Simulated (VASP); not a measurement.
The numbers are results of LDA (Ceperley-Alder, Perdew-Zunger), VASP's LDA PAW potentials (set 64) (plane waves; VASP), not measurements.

Input for VASP

File KPOINTS:
```
Regular mesh
0
Gamma
 10 10 10
0 0 0
```

### INCAR
```
SYSTEM = GaN
PREC = Accurate; ENCUT = 620; LREAL = F
LASPH = T
EDIFF = 1E-6; NELM = 100; ALGO = Normal
LMAXMIX = 4
ISMEAR = 0; SIGMA = 0.05
IBRION = 2; NSW = 40; ISIF = 3
EDIFFG = -0.02; PSTRESS = 100
LWAVE = F; LCHARG = F
```

POSCAR:
```
GaN
1
   -0.0000000000     2.1982116233     2.1982116233
    2.1982116233     0.0000000000     2.1982116233
    2.1982116233     2.1982116233     0.0000000000
Ga N
1 1
Direct
  0.0000000000   0.0000000000   0.0000000000
  0.2500000000   0.2500000000   0.2500000000
```

POTCAR, in this order: Ga_d N (LDA.64 set). Program: vasp_std.

Task: Estimate the energy per atom (σ→0), pressure, band gap (on the k-mesh).

Result: 
```yaml
energy per atom (σ→0): -6.957 eV/atom
band gap (on the k-mesh): 2.23 eV
pressure: 9.94 GPa
```

File OSZICAR:
```
...
DAV:   7    -0.139431559368E+02    0.21689E-01   -0.33550E-01  1232   0.738E+00    0.171E+00
DAV:   8    -0.139181094371E+02    0.25046E-01   -0.71870E-02  1441   0.397E+00    0.641E-01
DAV:   9    -0.139145625441E+02    0.35469E-02   -0.19013E-02  1755   0.358E+00    0.163E-01
DAV:  10    -0.139144804090E+02    0.82135E-04   -0.20817E-03  1626   0.813E-01    0.369E-02
DAV:  11    -0.139144524523E+02    0.27957E-04   -0.18870E-04  1828   0.261E-01    0.128E-02
DAV:  12    -0.139144535389E+02   -0.10865E-05   -0.12967E-05  1337   0.577E-02    0.361E-03
DAV:  13    -0.139144535384E+02    0.52160E-09   -0.53033E-07   661   0.750E-03
   1 F= -.12588501E+02 E0= -.12588501E+02  d E =-.125885E+02
```

The compound is GaN in the zinc blende structure, a metastable form; wurtzite is the usual one. It was relaxed first under an external pressure of 10 GPa.
